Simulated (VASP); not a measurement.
All values below come from PBE GGA with D3 dispersion (Becke-Johnson damping) with spin-orbit coupling, VASP's PBE PAW potentials (set 64) (plane waves; VASP).

VASP ran on this input.

**KPOINTS**
```
Automatic
0
gamma
 7 7 2
```

**INCAR**
```
# general
SYSTEM      =  MoSe2
PREC        =  Accurate
ENCUT       =  400
LREAL       =  F
LASPH       =  T

# electronic loop
EDIFF       =  1E-6
NELM        =  100   # most electronic steps
ALGO        =  Normal   # blocked Davidson
LMAXMIX     =  4   # l cut-off of mixed one-centre charges

# smearing
ISMEAR      =  0
SIGMA       =  0.05   # width (eV)

# functional
GGA         =  PE   # PBE
IVDW        =  12
GGA_COMPAT  =  F

# spin
MAGMOM      =  0 0 0 0 0 0 0 0 0 0 0 0 0 0 0 0 0 0
LSORBIT     =  T

# output
LWAVE       =  F
LCHARG      =  F
```

**POSCAR**
```
MoSe2
1
    3.2755407287     0.0000000000    -0.0000000000
   -1.6377703643     2.8367019487    -0.0000000000
   -0.0000000000    -0.0000000000    12.7051636465
Se Mo
4 2
Direct
  0.3333330000   0.6666670000   0.6180638594
  0.6666670000   0.3333330000   0.1180638594
  0.3333330000   0.6666670000   0.8819361406
  0.6666670000   0.3333330000   0.3819361406
  0.3333330000   0.6666670000   0.2500000000
  0.6666670000   0.3333330000   0.7500000000
```

KPOINTS_OPT:
```
k-points along high-symmetry lines
5
Line-mode
Reciprocal
  0.000000   0.000000   0.000000 ! GAMMA
  0.500000   0.000000   0.000000 ! M

  0.500000   0.000000   0.000000 ! M
  0.333333   0.333333   0.000000 ! K

  0.333333   0.333333   0.000000 ! K
  0.000000   0.000000   0.000000 ! GAMMA

  0.000000   0.000000   0.000000 ! GAMMA
  0.000000   0.000000   0.500000 ! A

  0.000000   0.000000   0.500000 ! A
  0.500000   0.000000   0.500000 ! L

  0.500000   0.000000   0.500000 ! L
  0.333333   0.333333   0.500000 ! H

  0.333333   0.333333   0.500000 ! H
  0.000000   0.000000   0.500000 ! A

  0.500000   0.000000   0.500000 ! L
  0.500000   0.000000   0.000000 ! M

  0.333333   0.333333   0.500000 ! H
  0.333333   0.333333   0.000000 ! K
```

POTCAR, in this order: Se Mo_sv (PBE.64 set). Program: vasp_ncl.

Output of the run:

**OUTCAR**
```
 ion  position               nearest neighbor table
   1  0.333  0.667  0.618-   6 2.53   6 2.53   6 2.53
   2  0.667  0.333  0.118-   5 2.53   5 2.53   5 2.53
   3  0.333  0.667  0.882-   6 2.53   6 2.53   6 2.53
   4  0.667  0.333  0.382-   5 2.53   5 2.53   5 2.53
   5  0.333  0.667  0.250-   2 2.53   4 2.53   2 2.53   4 2.53   2 2.53   4 2.53
   6  0.667  0.333  0.750-   1 2.53   3 2.53   1 2.53   3 2.53   1 2.53   3 2.53
  LATTYP: Found a hexagonal cell.
 ALAT       =     3.2755407287
 C/A-ratio  =     3.8787988607
 Subroutine PRICEL returns:
 Original cell was already a primitive cell.
 Subroutine GETGRP returns: Found 24 space group operations
The static configuration has the point symmetry D_3d.
 The point group associated with its full space group is D_6h.
The dynamic configuration has the point symmetry D_3d.
The overall configuration has the point symmetry D_3d.
 Subroutine INISYM returns: Found 24 space group operations
 Subroutine IBZKPT returns following result:
 Found     16 irreducible k-points:

 Following reciprocal coordinates:
            Coordinates               Weight
  0.000000  0.000000  0.000000      1.000000
  0.142857  0.000000  0.000000      6.000000
  0.285714  0.000000  0.000000      6.000000
  0.428571  0.000000  0.000000      6.000000
  0.142857  0.142857  0.000000      6.000000
  0.285714  0.142857  0.000000     12.000000
  0.428571  0.142857  0.000000      6.000000
  0.285714  0.285714  0.000000      6.000000
  0.000000  0.000000  0.500000      1.000000
  0.142857  0.000000  0.500000      6.000000
  0.285714  0.000000  0.500000      6.000000
  0.428571  0.000000  0.500000      6.000000
  0.142857  0.142857  0.500000      6.000000
  0.285714  0.142857  0.500000     12.000000
  0.428571  0.142857  0.500000      6.000000
  0.285714  0.285714  0.500000      6.000000
   k-points           NKPTS =     16   k-points in BZ     NKDIM =     16   number of bands    NBANDS=     62
...
```

**OSZICAR**
```
       N       E                     dE             d eps       ncg     rms          rms(c)
DAV:   1     0.402812210926E+03    0.40281E+03   -0.25273E+04  2328   0.128E+03
DAV:   2    -0.152794487853E+02   -0.41809E+03   -0.40698E+03  2454   0.353E+02
DAV:   3    -0.412574824569E+02   -0.25978E+02   -0.25638E+02  2458   0.757E+01
DAV:   4    -0.419889096099E+02   -0.73143E+00   -0.72789E+00  2560   0.116E+01
DAV:   5    -0.420044884807E+02   -0.15579E-01   -0.15557E-01  2540   0.158E+00    0.254E+01
DAV:   6    -0.407869236704E+02    0.12176E+01   -0.15382E+01  2270   0.205E+01    0.774E+00
DAV:   7    -0.404262781646E+02    0.36065E+00   -0.95733E+00  2240   0.144E+01    0.670E+00
DAV:   8    -0.400729336074E+02    0.35334E+00   -0.14612E+00  2540   0.628E+00    0.186E+00
DAV:   9    -0.400790313290E+02   -0.60977E-02   -0.18739E-01  2510   0.197E+00    0.939E-01
DAV:  10    -0.400739236182E+02    0.51077E-02   -0.22394E-02  2546   0.862E-01    0.282E-01
DAV:  11    -0.400741850137E+02   -0.26140E-03   -0.34641E-03  2744   0.307E-01    0.915E-02
DAV:  12    -0.400741654443E+02    0.19569E-04   -0.52484E-04  2644   0.124E-01    0.173E-02
DAV:  13    -0.400741699167E+02   -0.44724E-05   -0.46933E-05  2330   0.371E-02    0.149E-02
DAV:  14    -0.400741746497E+02   -0.47330E-05   -0.63447E-06  2084   0.119E-02    0.946E-03
DAV:  15    -0.400741753469E+02   -0.69718E-06   -0.25588E-06  1984   0.849E-03
   1 F= -.42958105E+02 E0= -.42958105E+02  d E =-.344815E-16  mag=     0.0000     0.0000     0.0000
       N       E                     dE             ncg
       N       E                     dE             ncg
       N       E                     dE             ncg
```

**OUTCAR**
```
------------------------ aborting loop because EDIFF is reached ----------------------------------------
 Edisp (eV)   -2.88393
  FORCE on cell =-STRESS in cart. coord.  units (eV):
  Direction    XX          YY          ZZ          XY          YZ          ZX
  --------------------------------------------------------------------------------------
  Total       0.01362     0.01362    -0.04223     0.00000     0.00000     0.00000
  in kB       0.18487     0.18487    -0.57310     0.00000     0.00000     0.00000
  external pressure =       -0.07 kB  Pullay stress =        0.00 kB
  volume of cell :      118.05
      direct lattice vectors                 reciprocal lattice vectors
     3.275540729  0.000000000  0.000000000     0.305293105  0.176261027  0.000000000
    -1.637770364  2.836701949  0.000000000     0.000000000  0.352522055  0.000000000
     0.000000000  0.000000000 12.705163647     0.000000000  0.000000000  0.078708156
  FREE ENERGIE OF THE ION-ELECTRON SYSTEM (eV)
  ---------------------------------------------------
  free  energy   TOTEN  =       -42.9581048953 eV

  energy  without entropy=      -42.9581048953  energy(sigma->0) =      -42.95810490

 Ion:    1  E_soc:     -0.0409105

 Ion:    2  E_soc:     -0.0409105

 Ion:    3  E_soc:     -0.0409105

 Ion:    4  E_soc:     -0.0409105

 Ion:    5  E_soc:     -0.1972119

 Ion:    6  E_soc:     -0.1972119
```
(Selected blocks of OUTCAR.)

OUTCAR:
```
 val. band max:        6.7813219811   @ k =   0.0000   0.0000   0.0000

 cond. band min:       7.6868006212   @ k =   0.1429   0.1429   0.0000


 Fermi energy:         7.0540537304

 k-point     1 :       0.0000    0.0000    0.0000
  band No.  band energies     occupation
      1     -54.4304      1.00000
      2     -54.4304      1.00000
      3     -54.4304      1.00000
      4     -54.4304      1.00000
      5     -30.1092      1.00000
      6     -30.1092      1.00000
      7     -30.1086      1.00000
      8     -30.1086      1.00000
      9     -27.7469      1.00000
     10     -27.7469      1.00000
     11     -27.7463      1.00000
     12     -27.7463      1.00000
     13     -27.6045      1.00000
     14     -27.6045      1.00000
     15     -27.6043      1.00000
     16     -27.6043      1.00000
     17      -8.1835      1.00000
     18      -8.1835      1.00000
     19      -7.7994      1.00000
     20      -7.7994      1.00000
     21      -7.2775      1.00000
     22      -7.2775      1.00000
     23      -6.7127      1.00000
     24      -6.7127      1.00000
     25       0.1396      1.00000
     26       0.1396      1.00000
     27       1.4798      1.00000
     28       1.4798      1.00000
     29       3.1593      1.00000
     30       3.1593      1.00000
     31       4.2411      1.00000
     32       4.2411      1.00000
     33       4.2555      1.00000
     34       4.2555      1.00000
     35       4.2592      1.00000
     36       4.2592      1.00000
     37       4.2603      1.00000
     38       4.2603      1.00000
     39       5.1050      1.00000
     40       5.1050      1.00000
     41       5.1874      1.00000
     42       5.1874      1.00000
     43       5.3181      1.00000
     44       5.3181      1.00000
     45       5.3802      1.00000
     46       5.3802      1.00000
     47       5.5913      1.00000
     48       5.5913      1.00000
     49       6.0973      1.00000
     50       6.0973      1.00000
     51       6.7813      1.00000
...
```

The path is coarsely sampled, so an indirect gap can come out somewhat too large.

The structure comes from a measured MoSe2 entry (P6_3/mmc) of the Crystallography Open Database, whose conditions weren't checked. It was relaxed first.
